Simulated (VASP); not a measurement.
VASP runs on CoSi2 (fluorite) share one base input (PBE GGA, plane waves, VASP's PBE PAW potentials (set 64)) and change the settings named in each case.

**KPOINTS**
```
Automatic mesh
0
Gamma
9 9 9
0 0 0
```

POSCAR:
```
CoSi2
2.73360
  0.0000000000   1.0000000000   1.0000000000
  1.0000000000   0.0000000000   1.0000000000
  1.0000000000   1.0000000000   0.0000000000
Co Si
1 2
direct
  0.0000000000   0.0000000000   0.0000000000
  0.2500000000   0.2500000000   0.2500000000
  0.7500000000   0.7500000000   0.7500000000
```

### INCAR
```
ALGO=Normal
EDIFF=1E-6
ENCUT=400
GGA=PE
ISIF=2
ISMEAR=1
LASPH=T
LCHARG=F
LMAXMIX=4
LREAL=F
LWAVE=F
NELM=100
PREC=Accurate
SIGMA=0.1
SYSTEM=CoSi2
```

POTCAR, in this order: Co Si (PBE.64 set). Program: vasp_std.

| change | pressure (GPa) | electronic steps |
|---|---|---|
| base run | -9.51 | 14 |
| AMIX = 0.2, BMIX = 0.0001, IMIX = 1 | -9.64 | 49 |
| AMIX = 0.05, BMIX = 0.0001, IMIX = 4 | -9.49 | 16 |
| AMIX = 0.6, BMIX = 0.0001, IMIX = 1 (crashed) | - | 68 |
| AMIX = 0.6, BMIX = 1.0, IMIX = 4 | -9.31 | 14 |
| AMIX = 0.2, BMIX = 0.0001, IMIX = 4 | -9.35 | 14 |

Mixing changes the path to self-consistency, not the converged answer. The spread in pressure, from -9.31 to -9.64 GPa, is what remains of the density's error when the energy meets EDIFF, so it is no physical effect; a tighter EDIFF should shrink it.

Left out are runs that ran out of time, are held back, or changed the cell or the kind of run, fixed moments of cells without a moment, rows past the twelfth, gaps on odd meshes, pressures of charged cells and the total energies, which hardly move.

The compound is CoSi2 in the fluorite structure. The cell was not relaxed at this level. The run is not spin-polarised, so no magnetic state was tried. The electron count is odd and the run is not spin-polarised, which forces a metal.
